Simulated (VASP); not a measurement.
Method: PBE GGA, VASP's PBE PAW potentials (set 64) (plane waves; VASP 6.6.1).

VASP input:

### POSCAR
```
NiAl
1
    2.9099410000     0.0000000000     0.0000000000
    0.0000000000     2.9099410000     0.0000000000
    0.0000000000     0.0000000000     2.9099410000
Al Ni
1 1
Direct
  0.4963510000   0.4992730000   0.4891990000
  0.0036490000   0.0007270000   0.0108010000
```

KPOINTS:
```
Automatic mesh
0
Gamma
8 8 8
0 0 0
```

### INCAR
```
SYSTEM = NiAl
PREC = Accurate
ENCUT = 300
EDIFF = 1E-6
NELM = 100
ALGO = Normal
LREAL = .FALSE.
LASPH = .TRUE.
ISMEAR = 0
SIGMA = 0.1
GGA = PE
LMAXMIX = 4
LWAVE = .FALSE.
LCHARG = .FALSE.
ISIF = 2
```

POTCAR, in this order: Al Ni (PBE.64 set). Program: vasp_std.

The resulting files:

OSZICAR:
```
       N       E                     dE             d eps       ncg     rms          rms(c)
DAV:   1     0.272292312177E+02    0.27229E+02   -0.40168E+03  5376   0.857E+02
DAV:   2    -0.111650117179E+02   -0.38394E+02   -0.36243E+02  5270   0.168E+02
DAV:   3    -0.118965334253E+02   -0.73152E+00   -0.72627E+00  6090   0.284E+01
DAV:   4    -0.119062029794E+02   -0.96696E-02   -0.96663E-02  5956   0.319E+00
DAV:   5    -0.119064286677E+02   -0.22569E-03   -0.22568E-03  5946   0.481E-01    0.116E+01
DAV:   6    -0.139246773839E+02   -0.20182E+01   -0.57758E+01  5772   0.122E+02    0.158E+01
DAV:   7    -0.105468552820E+02    0.33778E+01   -0.16444E+01  5698   0.730E+01    0.111E+00
DAV:   8    -0.105398574376E+02    0.69978E-02   -0.44738E-01  5996   0.794E+00    0.100E+00
DAV:   9    -0.105260990935E+02    0.13758E-01   -0.56428E-02  5934   0.359E+00    0.164E-01
DAV:  10    -0.105258033318E+02    0.29576E-03   -0.10643E-03  5800   0.463E-01    0.712E-02
DAV:  11    -0.105257952969E+02    0.80349E-05   -0.31369E-05  6494   0.630E-02    0.246E-02
DAV:  12    -0.105257935710E+02    0.17259E-05   -0.22754E-06  3378   0.261E-02    0.490E-03
DAV:  13    -0.105257930150E+02    0.55600E-06   -0.70107E-07  2826   0.924E-03
   1 F= -.10525793E+02 E0= -.10522632E+02  d E =-.632204E-02
```

**OUTCAR**
```
------------------------ aborting loop because EDIFF is reached ----------------------------------------
  FORCE on cell =-STRESS in cart. coord.  units (eV):
  Direction    XX          YY          ZZ          XY          YZ          ZX
  --------------------------------------------------------------------------------------
  Total       -0.3484468     -0.3452018     -0.3733616      0.0018383      0.0052278      0.0261802
  in kB      -22.6565886    -22.4455950    -24.2765902      0.1195310      0.3399188      1.7022821
  external PRESSURE =     -23.1262579 kB  Pullay stress =       0.0000000 kB
  volume of cell :       24.64
      direct lattice vectors                 reciprocal lattice vectors
     2.909941000  0.000000000  0.000000000     0.343649579  0.000000000  0.000000000
     0.000000000  2.909941000  0.000000000     0.000000000  0.343649579  0.000000000
     0.000000000  0.000000000  2.909941000     0.000000000  0.000000000  0.343649579
 POSITION                                       TOTAL-FORCE (eV/Angst)
 -----------------------------------------------------------------------------------
      1.44435      1.45285      1.42354         0.115751      0.023086      0.339360
      0.01062      0.00212      0.03143        -0.115751     -0.023086     -0.339360
 -----------------------------------------------------------------------------------
    total drift:                                0.000784      0.000177      0.000787
  FREE ENERGIE OF THE ION-ELECTRON SYSTEM (eV)
  ---------------------------------------------------
  free  energy   TOTEN  =       -10.5257930150 eV

  energy  without entropy=      -10.5194709786  energy(sigma->0) =      -10.52263200
```
(Selected blocks of OUTCAR.)

At this cut-off the stress carries a Pulay error, which pulls relaxed volumes low.

The structure is a typed NiAl crystal. The cell was not relaxed at this level, atoms are displaced from their ideal sites. The run is not spin-polarised, so no magnetic state was tried. The electron count is odd and the run is not spin-polarised, which forces a metal.
